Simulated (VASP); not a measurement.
Computed with PBEsol GGA, VASP's PBE PAW potentials (set 64) (plane waves; VASP).

The input files of a VASP run:

### INCAR
```
SYSTEM = La3Ga
PREC = Accurate
ENCUT = 300
EDIFF = 1E-6
NELM = 100
ALGO = Normal
LREAL = .FALSE.
LASPH = .TRUE.
ISMEAR = -1
SIGMA = 0.1
GGA = PS
LMAXMIX = 6
LWAVE = .FALSE.
LCHARG = .FALSE.
ISIF = 2
```

File KPOINTS:
```
kpoints
0
Gamma
4 4 4
0 0 0
```

POSCAR:
```
La3Ga
1.0
  5.5468000000   0.0000000000   0.0000000000
  0.0000000000   5.5468000000   0.0000000000
  0.0000000000   0.0000000000   5.5468000000
La Ga
3 1
direct
  0.0000000000   0.5000000000   0.5000000000
  0.5000000000   0.0000000000   0.5000000000
  0.5000000000   0.5000000000   0.0000000000
  0.0000000000   0.0000000000   0.0000000000
```

POTCAR, in this order: La Ga_d (PBE.64 set). Program: vasp_std.

The resulting files:

File OUTCAR:
```
 ion  position               nearest neighbor table
   1  0.000  0.500  0.500-
   2  0.500  0.000  0.500-
   3  0.500  0.500  0.000-
   4  0.000  0.000  0.000-
  LATTYP: Found a simple cubic cell.
 ALAT       =     5.5468000000
 Subroutine PRICEL returns:
 Original cell was already a primitive cell.
 Subroutine GETGRP returns: Found 48 space group operations
The static configuration has the point symmetry O_h .
The dynamic configuration has the point symmetry O_h .
 Subroutine INISYM returns: Found 48 space group operations
 Subroutine IBZKPT returns following result:
 Found     10 irreducible k-points:

 Following reciprocal coordinates:
            Coordinates               Weight
  0.000000  0.000000  0.000000      1.000000
  0.250000  0.000000  0.000000      6.000000
  0.500000  0.000000  0.000000      3.000000
  0.250000  0.250000  0.000000     12.000000
  0.500000  0.250000  0.000000     12.000000
  0.500000  0.500000  0.000000      3.000000
  0.250000  0.250000  0.250000      8.000000
...
```

### OSZICAR
```
       N       E                     dE             d eps       ncg     rms          rms(c)
DAV:   1     0.503982462002E+03    0.50398E+03   -0.13137E+04   540   0.158E+03
DAV:   2     0.924275111513E+02   -0.41155E+03   -0.40475E+03   884   0.489E+02
DAV:   3    -0.558106852164E+01   -0.98009E+02   -0.96922E+02   796   0.256E+02
DAV:   4    -0.163757715022E+02   -0.10795E+02   -0.10576E+02  1000   0.821E+01
DAV:   5    -0.182319712718E+02   -0.18562E+01   -0.17810E+01  1056   0.302E+01    0.339E+00
DAV:   6    -0.185044645802E+02   -0.27249E+00   -0.37123E+00  1000   0.126E+01    0.165E+00
DAV:   7    -0.185491534741E+02   -0.44689E-01   -0.74699E-01  1080   0.577E+00    0.476E-01
DAV:   8    -0.185620282992E+02   -0.12875E-01   -0.15817E-01  1056   0.208E+00    0.126E-01
DAV:   9    -0.185664508231E+02   -0.44225E-02   -0.42575E-02  1080   0.911E-01    0.912E-02
DAV:  10    -0.185680063021E+02   -0.15555E-02   -0.14086E-02  1064   0.405E-01    0.424E-02
DAV:  11    -0.185684959576E+02   -0.48966E-03   -0.45039E-03  1064   0.200E-01    0.165E-02
DAV:  12    -0.185686480147E+02   -0.15206E-03   -0.14226E-03  1000   0.103E-01    0.597E-03
DAV:  13    -0.185686975927E+02   -0.49578E-04   -0.48824E-04   840   0.510E-02    0.171E-03
DAV:  14    -0.185687155003E+02   -0.17908E-04   -0.18048E-04   792   0.284E-02    0.917E-04
DAV:  15    -0.185687236473E+02   -0.81469E-05   -0.78146E-05   688   0.141E-02    0.627E-04
DAV:  16    -0.185687274826E+02   -0.38353E-05   -0.36331E-05   480   0.101E-02    0.250E-04
DAV:  17    -0.185687294441E+02   -0.19615E-05   -0.18838E-05   456   0.693E-03    0.935E-05
DAV:  18    -0.185687304767E+02   -0.10326E-05   -0.10227E-05   432   0.572E-03    0.962E-05
DAV:  19    -0.185687311274E+02   -0.65066E-06   -0.64484E-06   408   0.502E-03
   1 F= -.18568731E+02 E0= -.18440745E+02  d E =-.255972E+00
```

### OUTCAR
```
------------------------ aborting loop because EDIFF is reached ----------------------------------------
  FORCE on cell =-STRESS in cart. coord.  units (eV):
  Direction    XX          YY          ZZ          XY          YZ          ZX
  --------------------------------------------------------------------------------------
  Total       -8.6880207     -8.6880207     -8.6880207      0.0000000     -0.0000000     -0.0000000
  in kB      -81.5650124    -81.5650124    -81.5650124      0.0000000     -0.0000000     -0.0000000
  external PRESSURE =     -81.5650124 kB  Pullay stress =       0.0000000 kB
  volume of cell :      170.66
      direct lattice vectors                 reciprocal lattice vectors
     5.546800000  0.000000000  0.000000000     0.180284128  0.000000000  0.000000000
     0.000000000  5.546800000  0.000000000     0.000000000  0.180284128  0.000000000
     0.000000000  0.000000000  5.546800000     0.000000000  0.000000000  0.180284128
 POSITION                                       TOTAL-FORCE (eV/Angst)
 -----------------------------------------------------------------------------------
      0.00000      2.77340      2.77340         0.000000      0.000000      0.000000
      2.77340      0.00000      2.77340         0.000000      0.000000      0.000000
      2.77340      2.77340      0.00000         0.000000      0.000000      0.000000
      0.00000      0.00000      0.00000         0.000000      0.000000      0.000000
 -----------------------------------------------------------------------------------
    total drift:                                0.000000     -0.000000     -0.000000
  FREE ENERGIE OF THE ION-ELECTRON SYSTEM (eV)
  ---------------------------------------------------
  free  energy   TOTEN  =       -18.5687311274 eV

  energy  without entropy=      -18.3127595650  energy(sigma->0) =      -18.44074535
```
(Selected blocks of OUTCAR.)

### OUTCAR
```
 val. band max:        4.9989672144   @ k =   0.5000   0.2500   0.0000

 cond. band min:       5.0077643253   @ k =   0.5000   0.5000   0.5000


 Fermi energy:         5.0009429519

 k-point     1 :       0.0000    0.0000    0.0000
  band No.  band energies     occupation
      1     -28.3398      2.00000
      2     -28.2319      2.00000
      3     -28.2319      2.00000
      4     -12.1954      2.00000
      5     -12.1954      2.00000
      6     -12.1954      2.00000
      7     -11.8273      2.00000
      8     -11.8273      2.00000
      9     -11.8273      2.00000
     10     -11.5985      2.00000
     11     -11.5985      2.00000
     12     -11.5985      2.00000
     13      -9.2498      2.00000
     14      -9.2498      2.00000
     15      -9.2498      2.00000
     16      -9.2476      2.00000
     17      -9.2476      2.00000
     18      -0.4941      2.00000
     19       2.7871      2.00000
     20       4.3952      1.99533
     21       4.3952      1.99533
     22       4.4986      1.98693
     23       4.4986      1.98693
     24       4.4986      1.98693
     25       5.5761      0.00634
     26       5.5761      0.00634
     27       5.5761      0.00634

 k-point     2 :       0.2500    0.0000    0.0000
  band No.  band energies     occupation
      1     -28.3261      2.00000
      2     -28.2457      2.00000
      3     -28.2318      2.00000
      4     -12.1491      2.00000
      5     -12.1491      2.00000
      6     -12.1207      2.00000
      7     -11.8468      2.00000
      8     -11.8468      2.00000
      9     -11.8345      2.00000
     10     -11.6972      2.00000
     11     -11.6314      2.00000
     12     -11.6314      2.00000
     13      -9.2498      2.00000
     14      -9.2488      2.00000
     15      -9.2488      2.00000
     16      -9.2471      2.00000
     17      -9.2468      2.00000
     18      -0.2666      2.00000
     19       3.0326      2.00000
     20       3.8683      1.99998
     21       4.5434      1.97960
...
```

At this cut-off the stress carries a Pulay error, which pulls relaxed volumes low.

The structure comes from a measured La3Ga entry of the Crystallography Open Database, whose conditions weren't checked. Its lattice constant was scaled by 0.98 (-5.9 % in volume), and the cell was not relaxed. Even so compressed, it has a pressure of about -8 GPa, so it is strongly stretched at this level and would shrink if relaxed. This is mostly not the Pulay error: the entry's lattice constant looks too large for La3Ga.
